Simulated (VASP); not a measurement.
Level of theory: vdW-DF-cx, VASP's PBE PAW potentials (set 64) (plane waves; VASP 6.6.1).

Input for VASP

**KPOINTS**
```
Automatic mesh
0
Gamma
6 6 6
0 0 0
```

### INCAR
```
LASPH = .True.
SIGMA = 0.05
PREC = Accurate
LMAXMIX = 4
IBRION = 2
LCHARG = .False.
EDIFFG = -0.01
ISMEAR = 0   ! Gaussian
ENCUT = 520   ! plane-wave cut-off (eV)
ALGO = Normal
EDIFF = 1E-6   ! SCF stop (eV)
LUSE_VDW = .True.
LREAL = .False.
LWAVE = .False.
NSW = 60   ! most ionic steps
GGA = CX
SYSTEM = TlCl
ISIF = 3   ! ions, shape and volume
NELM = 100
AGGAC = 0.0
```

### POSCAR
```
TlCl
1.0
  3.8400000000   0.0000000000   0.0000000000
  0.0000000000   3.8400000000   0.0000000000
  0.0000000000   0.0000000000   3.8400000000
Tl Cl
1 1
Direct
  0.0000000000   0.0000000000   0.0000000000
  0.5000000000   0.5000000000   0.5000000000
```

POTCAR, in this order: Tl_d Cl (PBE.64 set). Program: vasp_std.

What will the output report for the number of irreducible k-points (NKPTS), largest plane-wave count, number of space-group operations, FFT grid (NGX, NGY, NGZ)?

```
Quantity                                      Result
--------------------------------------  ------------
number of irreducible k-points (NKPTS)            20
largest plane-wave count                        1568
number of space-group operations                  48
FFT grid (NGX, NGY, NGZ)                30 × 30 × 30
```

The compound is TlCl in the CsCl type structure. This run relaxes it. Symmetry was kept, so distortions that lower it aren't found.
